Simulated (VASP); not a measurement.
A VASP calculation is set up with these files.

File POSCAR:
```
SrCl2
1
    0.0000000000     3.5598000000     3.5598000000
    3.5598000000     0.0000000000     3.5598000000
    3.5598000000     3.5598000000     0.0000000000
Sr Cl
1 2
Direct
  0.0000000000   0.0000000000   0.0000000000
  0.2500000000   0.2500000000   0.2500000000
  0.7500000000   0.7500000000   0.7500000000
```

**KPOINTS**
```
Automatic mesh
0
Gamma
4 4 4
0 0 0
```

**INCAR**
```
SYSTEM = SrCl2
PREC = Accurate
ENCUT = 400
EDIFF = 1E-6
NELM = 100
ALGO = Normal
LREAL = .FALSE.
LASPH = .TRUE.
ISMEAR = 0
SIGMA = 0.05
LMAXMIX = 4
LWAVE = .FALSE.
LCHARG = .FALSE.
ISIF = 2
METAGGA = R2SCAN
LEPSILON = .TRUE.
```

POTCAR, in this order: Sr_sv Cl (PBE.64 set). Program: vasp_std.

The run wrote:

### standard output
```
 POSCAR found type information on POSCAR SrCl
 POSCAR found :  2 types and       3 ions
 Reading from existing POTCAR
 Reading from existing POTCAR

 -----------------------------------------------------------------------------
|                                                                             |
|               ----> ADVICE to this user running VASP <----                  |
|                                                                             |
|     You enforced a specific xc type in the INCAR file but a different       |
|     type was found in the POTCAR file.                                      |
|     I HOPE YOU KNOW WHAT YOU ARE DOING!                                     |
|                                                                             |
 -----------------------------------------------------------------------------

 LDA part: xc-table for (None), standard interpolation
 POSCAR, INCAR and KPOINTS ok, starting setup
 WAVECAR not read
 entering main loop
       N       E                     dE             d eps       ncg     rms          rms(c)
DAV:   1     0.108926946120E+03    0.10893E+03   -0.10358E+04   256   0.113E+03
DAV:   2    -0.334125129959E+02   -0.14234E+03   -0.13941E+03   336   0.231E+02
DAV:   3    -0.422894318009E+02   -0.88769E+01   -0.88663E+01   376   0.637E+01
DAV:   4    -0.425074738814E+02   -0.21804E+00   -0.21790E+00   416   0.838E+00
DAV:   5    -0.425134591868E+02   -0.59853E-02   -0.59836E-02   360   0.110E+00    0.100E+01
DAV:   6    -0.356746256387E+02    0.68388E+01   -0.22856E+00   424   0.105E+01    0.639E+00
DAV:   7    -0.356486876296E+02    0.25938E-01   -0.68262E-01   352   0.528E+00    0.256E+00
DAV:   8    -0.356600882070E+02   -0.11401E-01   -0.34904E-02   360   0.155E+00    0.879E-01
DAV:   9    -0.356624455688E+02   -0.23574E-02   -0.11569E-02   328   0.674E-01    0.204E-01
DAV:  10    -0.356629771304E+02   -0.53156E-03   -0.27745E-04   360   0.122E-01    0.908E-02
DAV:  11    -0.356634373667E+02   -0.46024E-03   -0.29697E-04   312   0.142E-01    0.210E-02
DAV:  12    -0.356634535315E+02   -0.16165E-04   -0.10530E-05   368   0.219E-02    0.849E-03
DAV:  13    -0.356634579456E+02   -0.44141E-05   -0.38869E-06   296   0.134E-02    0.217E-03
DAV:  14    -0.356634576635E+02    0.28215E-06   -0.28120E-07   296   0.344E-03
   1 F= -.35663458E+02 E0= -.35663458E+02  d E =-.787307E-24

 -----------------------------------------------------------------------------
|                                                                             |
|     EEEEEEE  RRRRRR   RRRRRR   OOOOOOO  RRRRRR      ###     ###     ###     |
|     E        R     R  R     R  O     O  R     R     ###     ###     ###     |
|     E        R     R  R     R  O     O  R     R     ###     ###     ###     |
|     EEEEE    RRRRRR   RRRRRR   O     O  RRRRRR       #       #       #      |
|     E        R   R    R   R    O     O  R   R                               |
|     E        R    R   R    R   O     O  R    R      ###     ###     ###     |
|     EEEEEEE  R     R  R     R  OOOOOOO  R     R     ###     ###     ###     |
|                                                                             |
|     You have switched on METAGGA and linear-response routines. This         |
|     combination is currently not supported. If you have selected            |
|     LEPSILON=.TRUE., you can try using LCALCEPS=.TRUE. instead. In all      |
|     other cases, VASP will stop. SOOO sorry...                              |
|                                                                             |
|       ---->  I REFUSE TO CONTINUE WITH THIS SICK JOB ... BYE!!! <----       |
|                                                                             |
 -----------------------------------------------------------------------------
```

From input and log, find the fault in this run and mend it.

The cause: LEPSILON was set with a meta-GGA. VASP stops with an error: You have switched on METAGGA and linear-response routines. This combination is currently not supported. If you have selected LEPSILON=.TRUE., you can try using LCALCEPS=.TRUE. instead. In all other cases, VASP will stop. SOOO sorry... ----> I REFUSE TO CONTINUE WITH THIS SICK JOB ... BYE!!! <---- To mend it, use a GGA with LEPSILON, or finite fields (LCALCEPS) with the meta-GGA. The plain static run on this cell (PBE GGA, plane waves, VASP's PBE PAW potentials (set 64)) converges, and its OSZICAR ends with
```
   1 F= -.12781356E+02 E0= -.12781356E+02  d E =-.150557E-14
```

The compound is SrCl2 in the fluorite structure. The cell was not relaxed at this level.
